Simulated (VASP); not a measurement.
An input for the unnamed code (written as the equivalent of a VASP run, and not itself run):

Unnamed-code input:
```yaml
crystal:
  lattice:
    - [5.8575055, 0.0000000, 0.4077346]
    - [0.0000000, 6.4904688, 0.0000000]
    - [-0.6174253, 0.0000000, 8.4653313]
  atoms:
    - { symbol: Ge, position: [0.2498607, 0.0006637, 0.0001170] }
    - { symbol: Ge, position: [0.7501393, 0.5006637, 0.4998830] }
    - { symbol: Ge, position: [0.7501393, 0.9993363, 0.9998830] }
    - { symbol: Ge, position: [0.2498607, 0.4993363, 0.5001170] }
    - { symbol: S, position: [0.9987899, 0.3087676, 0.3661585] }
    - { symbol: S, position: [0.0012101, 0.8087676, 0.1338415] }
    - { symbol: S, position: [0.0012101, 0.6912324, 0.6338415] }
    - { symbol: S, position: [0.9987899, 0.1912324, 0.8661585] }
    - { symbol: S, position: [0.4986167, 0.6879768, 0.3637552] }
    - { symbol: S, position: [0.5013833, 0.1879768, 0.1362448] }
    - { symbol: S, position: [0.5013833, 0.3120232, 0.6362448] }
    - { symbol: S, position: [0.4986167, 0.8120232, 0.8637552] }
kpoints:
  mp_grid: { grid: [4, 4, 3] }
hamiltonian:
  xc: pbesol
  pseudopotentials: { kind: paw }
scf:
  occupations: { method: tetrahedron }
  max_iter: 100
output: { forces: true, stress: true, eigenvalues: true }
```

### Question
Translate this input to VASP (INCAR, KPOINTS, POSCAR, choice of POTCAR).

### Answer
This is not unique; one that fits is 
**INCAR**
```
# general
SYSTEM =GeS2
PREC   =Accurate
ENCUT  =400
LREAL  =.FALSE.
LASPH  =.TRUE.

# electronic loop
EDIFF  =1E-7
NELM   =100
ALGO   =Normal
LMAXMIX=4

# smearing
ISMEAR =-5

# functional
GGA    =PS

# ions
ISIF   =2

# output
LWAVE  =.FALSE.
LCHARG =.TRUE.
LORBIT =11
NEDOS  =601

# other
LEFG   =.TRUE.
```

### KPOINTS
```
Automatic mesh
0
Gamma
4 4 3
0 0 0
```

**POSCAR**
```
GeS2
1
    5.8575054738     0.0000000000     0.4077345613
    0.0000000000     6.4904687758     0.0000000000
   -0.6174252792     0.0000000000     8.4653312613
Ge S
4 8
Direct
  0.2498606872   0.0006637495   0.0001170122
  0.7501393128   0.5006637495   0.4998829878
  0.7501393128   0.9993362505   0.9998829878
  0.2498606872   0.4993362505   0.5001170122
  0.9987899212   0.3087675599   0.3661584623
  0.0012100788   0.8087675599   0.1338415377
  0.0012100788   0.6912324401   0.6338415377
  0.9987899212   0.1912324401   0.8661584623
  0.4986167118   0.6879767996   0.3637551818
  0.5013832882   0.1879767996   0.1362448182
  0.5013832882   0.3120232004   0.6362448182
  0.4986167118   0.8120232004   0.8637551818
```

POTCAR, in this order: Ge_d S (PBE.64 set). Program: vasp_std.

The two are equivalent in intent, not identical: each code has its own PAW files, so the cut-off isn't converted (ENCUT is set for VASP's; basis.ecutwfc is left out, and the unnamed code then takes the one that its files recommend); the unnamed code stops its SCF on the density residual and VASP on the energy change (EDIFF); the field gradients of LEFG aren't asked of the other code.

The structure was generated: GeS2 was put into the baddeleyite type (P2_1/c), which need not be its known phase. It was relaxed first, which changed the volume by +63 %.
